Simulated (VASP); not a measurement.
Here is the system:

```
La2O3
1.0
    1.96908    -3.41055     0.00000
    1.96908     3.41055     0.00000
    0.00000     0.00000     6.09361
La O
2 3
Direct
  0.33333   0.66667   0.24546
  0.66667   0.33333   0.75454
  0.00000   0.00000   0.00000
  0.33333   0.66667   0.64629
  0.66667   0.33333   0.35371
```

Method: TPSS meta-GGA, VASP's PBE PAW potentials (set 64) (plane waves; VASP). Settings: 520 eV cut-off, 7×7×4 Γ-centred mesh, tetrahedra with Blöchl corrections, potentials La O.

The cores are frozen, which limits the accuracy of field gradients.

Problem. Give the principal components of the electric field gradient (V/Å²) and the asymmetry η at each nucleus.

Solution. 
| atom | Vxx | Vyy | Vzz | η |
|---|---|---|---|---|
| La1 | -58.8 | -58.8 | 117.5 | 0.00 |
| La2 | -58.8 | -58.8 | 117.5 | 0.00 |
| O3 | 4.8 | 4.8 | -9.6 | 0.00 |
| O4 | -5.6 | -5.6 | 11.1 | 0.00 |
| O5 | -5.6 | -5.6 | 11.1 | 0.00 |

The compound is La2O3 in the a-type structure. It was relaxed first.
